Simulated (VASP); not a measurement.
A convergence study with VASP on TlCl (CsCl type): one setting is varied, all else stays as given below, so the limit is that of these other settings. ε∞ is the independent-particle value.

```xyz
2
Lattice="3.8400 0.0000 0.0000 0.0000 3.8400 0.0000 0.0000 0.0000 3.8400" Properties=species:S:1:pos:R:3 pbc="T T T"
Tl     0.0000     0.0000     0.0000
Cl     1.9200     1.9200     1.9200
```

Calculation: PBE GGA, VASP's PBE PAW potentials (set 64) (plane waves; VASP). The tightest run used: 550 eV cut-off, 6×6×6 Γ-centred mesh, Gaussian smearing of 0.050 eV, potentials Tl_d Cl.

The settings run are NBANDS = 11; NBANDS = 12; NBANDS = 14; NBANDS = 18; NBANDS = 26; NBANDS = 42; NBANDS = 74; NBANDS = 138. From which on does the mean ε∞ stay within 0.3  of the tightest run?

From NBANDS = 18 on: it is off by 0.26 there and by no more than 0.3 in any finer run, while NBANDS = 14 is off by 0.49.
```
setting       mean ε∞  bands  difference judged ()
------------  -------  -----  --------------------
NBANDS = 11      3.63     11                  2.24
NBANDS = 12      4.67     12                  1.20
NBANDS = 14      5.38     14                  0.49
NBANDS = 18      5.61     18                  0.26
NBANDS = 26      5.75     26                  0.11
NBANDS = 42      5.83     42                  0.04
NBANDS = 74      5.85     74                  0.01
NBANDS = 138     5.87    138                  0.00
```

The compound is TlCl in the CsCl type structure. The cell was not relaxed at this level.
